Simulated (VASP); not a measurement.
VASP runs on Ru (atoms displaced from the space group 194 structure) share one base input (PBE GGA, plane waves, VASP's PBE PAW potentials (set 64)) and change the settings named in each case.

**POSCAR**
```
Ru
1
    2.6860800000     0.0000000000     0.0000000000
   -1.3430400000     2.3262140000     0.0000000000
    0.0000000000     0.0000000000     8.6424810000
Ru
4
Direct
 -0.0173410000  -0.0203920000   0.0032490000
 -0.0106730000   0.0085980000   0.4927280000
  0.3635960000   0.7005020000   0.2487240000
  0.6644190000   0.3112910000   0.7552980000
```

### INCAR
```
ALGO = Normal
EDIFF = 1E-6
ENCUT = 300
GGA = PE
ISIF = 2
ISMEAR = -1
LASPH = .True.
LCHARG = .False.
LMAXMIX = 4
LREAL = .False.
LWAVE = .False.
NELM = 100
PREC = Accurate
SIGMA = 0.05
SYSTEM = Ru
```

KPOINTS:
```
Automatic mesh
0
Gamma
7 7 2
0 0 0
```

POTCAR, in this order: Ru_pv (PBE.64 set). Program: vasp_std.

| change | E(σ→0) (eV/atom) | pressure (GPa) | largest force (eV/Å) | −TS (eV) |
|---|---|---|---|---|
| base run | -9.1244 | 8.07 | 0.973 | -0.0454 |
| GGA = PS | -10.0700 | -2.82 | 0.907 | -0.0448 |
| GGA_COMPAT = .FALSE., LNONCOLLINEAR = .TRUE., LSORBIT = .TRUE., MAGMOM = 0.0 0.0 0.0 0.0 0.0 0.0 0.0 0.0 0.0 0.0 0.0 0.0, program vasp_ncl | -9.2579 | (withheld) | 0.973 | (withheld) |
| KPOINTS 1×1×1 Γ-centred mesh | -9.3741 | 67.90 | 3.007 | -0.1222 |

Problem. Some entries are withheld; supply them.

Solution. 
- GGA_COMPAT = .FALSE., LNONCOLLINEAR = .TRUE., LSORBIT = .TRUE., MAGMOM = 0.0 0.0 0.0 0.0 0.0 0.0 0.0 0.0 0.0 0.0 0.0 0.0, program vasp_ncl, pressure (GPa): 8.30
- GGA_COMPAT = .FALSE., LNONCOLLINEAR = .TRUE., LSORBIT = .TRUE., MAGMOM = 0.0 0.0 0.0 0.0 0.0 0.0 0.0 0.0 0.0 0.0 0.0 0.0, program vasp_ncl, −TS (eV): -0.0451

Energies of different potentials or functionals have different zeros.  At 300 eV the pressure can carry a Pulay error.

Left out are runs that ran out of time, are held back, or changed the cell or the kind of run, fixed moments of cells without a moment, rows past the twelfth, gaps on odd meshes, pressures of charged cells and columns that move by less than the noise.

The structure was generated: Ru was put into an ordered model structure, which need not be its known phase. The cell was not relaxed at this level, its atoms were moved at random.
